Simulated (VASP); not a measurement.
Relaxed, unreconstructed slabs of Zr (hcp). Computed with PBE GGA, VASP's PBE PAW potentials (set 64) (plane waves; VASP 6.6.1).

Slab and bulk use different k-meshes, so the surface energy is good to a few per cent at best.

Q: What are the surface energies of the faces (001) [6 atoms] and (100) [8 atoms], and can the two be ranked?

A: (001) [6 atoms] (1.60 J/m²), (100) [8 atoms] (1.66 J/m²). The difference is within the few per cent that the k-meshes leave open, so these runs don't settle which face is lower.

Q: And what are their work functions?

A: (001) [6 atoms] 4.16 eV, (100) [8 atoms] 3.77 eV.

Runs of the series that failed, ran out of time, didn't relax or are held back are left out, and each face is given by its thickest slab.

The cell is a thin slab with vacuum, built from Zr (hcp).
